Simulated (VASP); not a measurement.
Method: PBE GGA with D3 dispersion (Becke-Johnson damping), VASP's PBE PAW potentials (set 64) (plane waves; VASP).

VASP ran on this input.

KPOINTS:
```
Automatic mesh
0
Gamma
15 15 15
0 0 0
```

### POSCAR
```
ZrN
1
    0.0000000000     2.2800466098     2.2800466098
    2.2800466098     0.0000000000     2.2800466098
    2.2800466098     2.2800466098    -0.0000000000
Zr N
1 1
Direct
  0.0000000000   0.0000000000   0.0000000000
  0.5000000000   0.5000000000   0.5000000000
```

INCAR:
```
ALGO = Normal
PREC = Accurate
LCHARG = T
LMAXMIX = 4   # l cut-off of mixed one-centre charges
LASPH = T
NEDOS = 601
GGA = PE   # PBE
ISIF = 2   # forces and stress, cell fixed
IVDW = 12   # D3, Becke-Johnson
ISMEAR = -5   # tetrahedra, Bloechl
LREAL = F   # projection in real space or not
LORBIT = 11
LWAVE = F
EDIFF = 1E-7   # SCF stop (eV)
SYSTEM = ZrN
NELM = 100
ENCUT = 520   # plane-wave cut-off (eV)
```

POTCAR, in this order: Zr_sv N (PBE.64 set). Program: vasp_std.

For a metal the tetrahedron method with Blöchl corrections gives inexact stress and forces.

Q: Predict the energy per atom (σ→0), dispersion energy, band gap (on the k-mesh).

A: 
```json
{
  "energy per atom (σ→0)": "-10.613 eV/atom",
  "dispersion_energy": "-0.867 eV",
  "band gap (on the k-mesh)": "none (metal, semimetal or under 0.01 eV)"
}
```

### OSZICAR
```
...
DAV:   8    -0.203655802886E+02    0.13213E-01   -0.20462E-01  3368   0.418E+00    0.109E+00
DAV:   9    -0.203591614990E+02    0.64188E-02   -0.55445E-02  3732   0.154E+00    0.442E-01
DAV:  10    -0.203589070676E+02    0.25443E-03   -0.42164E-03  3324   0.742E-01    0.227E-01
DAV:  11    -0.203588905945E+02    0.16473E-04   -0.29597E-04  3332   0.206E-01    0.361E-02
DAV:  12    -0.203588865635E+02    0.40310E-05   -0.65615E-06  4048   0.261E-02    0.871E-03
DAV:  13    -0.203588867473E+02   -0.18387E-06   -0.59122E-07  3440   0.791E-03    0.156E-03
DAV:  14    -0.203588867342E+02    0.13150E-07   -0.40337E-08  1936   0.199E-03
   1 F= -.21225507E+02 E0= -.21225507E+02  d E =0.000000E+00
```

The compound is ZrN in the rock salt structure. It was relaxed first. The electron count is odd and the run is not spin-polarised, which forces a metal.
